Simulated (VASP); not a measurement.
Level of theory: HSE06 screened hybrid (exact exchange on a k-mesh reduced by 3x3x3), VASP's PBE PAW potentials (set 64) (plane waves; VASP).

VASP input:

POSCAR:
```
As
4.1914760
  0.8901508922  -0.4556655126  -0.0005797489
  0.8901508922   0.4556655126  -0.0005797489
  0.6573882222   0.0000000000   0.7535520063
As
2
direct
  0.2270000000   0.2270000000   0.2270000000
  0.7730000000   0.7730000000   0.7730000000
```

**KPOINTS**
```
Automatic mesh
0
Gamma
12 12 12
0 0 0
```

### INCAR
```
AEXX = 0.25
LMAXMIX = 4   ! l cut-off of mixed one-centre charges
ISMEAR = 1
NKREDX = 3
ENCUT = 400   ! plane-wave cut-off (eV)
ALGO = Normal   ! blocked Davidson
GGA = PE   ! PBE
NKREDY = 3
HFSCREEN = 0.2   ! 1/Angstrom
NKREDZ = 3
LREAL = .FALSE.
LWAVE = .FALSE.
SYSTEM = As
ISYM = 3
NELM = 50
PREC = Normal
LCHARG = .FALSE.
LASPH = .TRUE.
LHFCALC = .TRUE.
SIGMA = 0.1
PRECFOCK = Fast
ISIF = 0
EDIFF = 1E-5   ! SCF stop (eV)
NELMIN = 4
```

POTCAR, in this order: As (PBE.64 set). Program: vasp_std. Read from the step before: WAVECAR.

Exact exchange is summed on a reduced mesh (NKRED).

**Question.** Predict the energy per atom (σ→0), largest force, band gap (on the k-mesh).

**Answer.** 
```
Item                                                        Result
------------------------  ----------------------------------------
energy per atom (σ→0)                               -5.602 eV/atom
band gap (on the k-mesh)  none (metal, semimetal or under 0.01 eV)
largest force                                      0.01403 Ry/bohr
```

OSZICAR:
```
...
DAV:   2    -0.112070149489E+02   -0.23667E-02   -0.87687E-03  3734   0.722E-01    0.144E+00
DAV:   3    -0.112052000617E+02    0.18149E-02   -0.16903E-03  3671   0.259E-01    0.828E-01
DAV:   4    -0.112046476810E+02    0.55238E-03   -0.61460E-04  3526   0.153E-01    0.453E-01
DAV:   5    -0.112044944297E+02    0.15325E-03   -0.15290E-04  3570   0.781E-02    0.249E-01
DAV:   6    -0.112044503959E+02    0.44034E-04   -0.36154E-05  3384   0.397E-02    0.138E-01
DAV:   7    -0.112044372596E+02    0.13136E-04   -0.86832E-06  1753   0.208E-02    0.773E-02
DAV:   8    -0.112044339515E+02    0.33081E-05   -0.33904E-06  1745   0.144E-02
   1 F= -.11204434E+02 E0= -.11204431E+02  d E =-.781226E-05
```

The compound is As in the a7 structure. The cell's shape comes from a PBE relaxation, but the atoms were left at their starting internal coordinate (0.227), so a sizeable force remains on them.
